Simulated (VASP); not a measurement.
VASP ran on this input.

### KPOINTS
```
Automatic mesh
0
Gamma
7 7 7
0 0 0
```

POSCAR:
```
Bi
1
    4.2491360000    -2.3205000000     0.0000000000
    4.2491360000     2.3205000000     0.0000000000
    2.9818850000     0.0000000000     3.8142160000
Bi
2
Direct
  0.2340000000   0.2340000000   0.2340000000
  0.7660000000   0.7660000000   0.7660000000
```

**INCAR**
```
SYSTEM = Bi
PREC = Accurate
ENCUT = 180
EDIFF = 1E-6
NELM = 100
ALGO = Normal
LREAL = .FALSE.
LASPH = .TRUE.
ISMEAR = 1
SIGMA = 0.1
GGA = PE
LMAXMIX = 4
LWAVE = .FALSE.
LCHARG = .FALSE.
ISIF = 3
IBRION = 2
NSW = 40
EDIFFG = -0.01
```

POTCAR, in this order: Bi_d (PBE.64 set). Program: vasp_std.

Q: What happens when VASP runs on this input?

A: There is a fault: ENCUT is too low for a cell relaxation, so Pulay stress biases the volume. VASP stops with an error: Orbital orthonormalization failed in the inversion of matrix LAPACK: Routine ZPOTRF failed! kpoint: 1 spin: 1 Possible solutions for this issue are: - Please check whether the atoms are too close to each other. - Decreasing POTIM might help during relaxations or MDs. - Deleting CHGCAR or WAVECAR if incompatible with the structure. - Try calculating without symmetrizing (ISYM = 0 or ISYM = -1). ----> I REFUSE TO CONTINUE WITH THIS SICK JOB ... BYE!!! <----

### standard output
```
 POSCAR found type information on POSCAR Bi
 POSCAR found :  1 types and       2 ions
 Reading from existing POTCAR
 Reading from existing POTCAR
 LDA part: xc-table for (Slater+PW92), standard interpolation
 POSCAR, INCAR and KPOINTS ok, starting setup
 WAVECAR not read
 entering main loop
       N       E                     dE             d eps       ncg     rms          rms(c)
DAV:   1     0.172454752203E+03    0.17245E+03   -0.10650E+04  2046   0.791E+02
DAV:   2     0.853356591611E+00   -0.17160E+03   -0.16868E+03  1839   0.283E+02
DAV:   3    -0.626345183137E+01   -0.71168E+01   -0.70662E+01  1841   0.658E+01
DAV:   4    -0.637329553752E+01   -0.10984E+00   -0.10980E+00  1860   0.727E+00
DAV:   5    -0.637515012066E+01   -0.18546E-02   -0.18546E-02  1795   0.873E-01    0.223E+00
DAV:   6    -0.630332872806E+01    0.71821E-01   -0.14733E-01  1807   0.407E+00    0.109E+00
DAV:   7    -0.629436135097E+01    0.89674E-02   -0.81326E-02  1756   0.301E+00    0.204E-01
DAV:   8    -0.629537919631E+01   -0.10178E-02   -0.49120E-03  1717   0.508E-01    0.350E-02
DAV:   9    -0.629542528216E+01   -0.46086E-04   -0.93492E-05  1750   0.735E-02    0.127E-02
DAV:  10    -0.629542895038E+01   -0.36682E-05   -0.92614E-06  1446   0.202E-02    0.209E-03
DAV:  11    -0.629542963979E+01   -0.68942E-06   -0.11114E-06  1139   0.878E-03
   1 F= -.62954296E+01 E0= -.62957018E+01  d E =-.629543E+01
 curvature:   0.00 expect dE= 0.000E+00 dE for cont linesearch  0.000E+00
 trial: gam= 0.00000 g(F)=  0.895E-03 g(S)=  0.679E+02 ort = 0.000E+00 (trialstep = 0.100E+01)
 search vector abs. value=  0.679E+02
 bond charge predicted

 -----------------------------------------------------------------------------
|                                                                             |
|     EEEEEEE  RRRRRR   RRRRRR   OOOOOOO  RRRRRR      ###     ###     ###     |
|     E        R     R  R     R  O     O  R     R     ###     ###     ###     |
|     E        R     R  R     R  O     O  R     R     ###     ###     ###     |
|     EEEEE    RRRRRR   RRRRRR   O     O  RRRRRR       #       #       #      |
|     E        R   R    R   R    O     O  R   R                               |
|     E        R    R   R    R   O     O  R    R      ###     ###     ###     |
|     EEEEEEE  R     R  R     R  OOOOOOO  R     R     ###     ###     ###     |
|                                                                             |
|     Orbital orthonormalization failed in the inversion of matrix            |
|     LAPACK: Routine ZPOTRF failed! kpoint: 1 spin: 1                        |
|                                                                             |
|     Possible solutions for this issue are:                                  |
|     - Please check whether the atoms are too close to each other.           |
|     - Decreasing POTIM might help during relaxations or MDs.                |
|     - Deleting CHGCAR or WAVECAR if incompatible with the structure.        |
|     - Try calculating without symmetrizing (ISYM = 0 or ISYM = -1).         |
|                                                                             |
|       ---->  I REFUSE TO CONTINUE WITH THIS SICK JOB ... BYE!!! <----       |
|                                                                             |
 -----------------------------------------------------------------------------
```

To mend it, set ENCUT = 400.

The mended run (PBE GGA, plane waves, VASP's PBE PAW potentials (set 64)) converges, and its OSZICAR ends with
```
  10 F= -.77951083E+01 E0= -.77953589E+01  d E =-.948540E-05
```

The compound is Bi in the a7 structure. The failed run stopped before it could relax the cell; the mended run relaxed both cell and atoms.
